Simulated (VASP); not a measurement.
All values below come from r2SCAN meta-GGA, VASP's PBE PAW potentials (set 64) (plane waves; VASP).

Input for VASP

File KPOINTS:
```
Automatic
0
gamma
  9 9 9
```

**INCAR**
```
ALGO = Normal
EDIFF = 1E-6
EDIFFG = -0.02
ENCUT = 400
IBRION = 2
ISIF = 3
ISMEAR = 1
ISPIN = 2
LASPH = T
LCHARG = F
LMAXMIX = 4
LMIXTAU = T
LORBIT = 10
LREAL = F
LWAVE = F
METAGGA = R2SCAN
NELM = 100
NSW = 60
PREC = Accurate
SIGMA = 0.1
SYSTEM = Mn3Si
```

**POSCAR**
```
Mn3Si
1
    0.0000000000     2.8187312650     2.8187312650
    2.8187312650    -0.0000000000     2.8187312650
    2.8187312650     2.8187312650    -0.0000000000
Mn Si
3 1
Direct
  0.2500000000   0.2500000000   0.2500000000
  0.7500000000   0.7500000000   0.7500000000
  0.5000000000   0.5000000000   0.5000000000
  0.0000000000   0.0000000000   0.0000000000
```

POTCAR, in this order: Mn_pv Si (PBE.64 set). Program: vasp_std. The INCAR's line for the spin-polarised start is left out here.

Task: What will the output report for the number of irreducible k-points (NKPTS), number of bands (NBANDS), largest plane-wave count, number of space-group operations, FFT grid (NGX, NGY, NGZ)?

Result: 
- number of irreducible k-points (NKPTS): 35
- number of bands (NBANDS): 26
- largest plane-wave count: 869
- number of space-group operations: 48
- FFT grid (NGX, NGY, NGZ): 28 × 28 × 28

The structure comes from a computed database's Mn3Si entry (Fm-3m); how it stands against other phases isn't given here. It was relaxed first. The start is the result of an earlier pass.
